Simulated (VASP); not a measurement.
All values below come from PBEsol GGA, VASP's PBE PAW potentials (set 64) (plane waves; VASP 6.6.1). For the first row: Settings: 520 eV cut-off, 6×6×5 Γ-centred mesh, tetrahedra with Blöchl corrections, potentials K_sv Pt C.

```json
[
 {"system": "K₂PtC₂ (space group P-3m1)", "energy (eV/atom)": "-5.7354"},
 {"system": "K (bcc)", "energy (eV/atom)": "-1.1298"},
 {"system": "Pt (fcc)", "energy (eV/atom)": "-6.9616"},
 {"system": "C (graphite)", "energy (eV/atom)": "-9.6457"}
]
```

The references are the elements' solids at the same level; no temperature or zero-point terms are added.   Without a dispersion term in the relaxation, distances and binding between the weakly bound layers, chains or molecules are unreliable, and so is what depends on them.  Spin-orbit coupling is left out, which shifts such energies by up to tenths of an eV for the heavy elements here.

Problem. What is the formation energy per atom of K$_{2}$PtC$_{2}$?

Solution. The references average (2×(-1.1298) + 1×(-6.9616) + 2×(-9.6457))/5 = -5.7025 eV, so the formation energy is -5.7354 − (-5.7025) = -0.033 eV/atom.
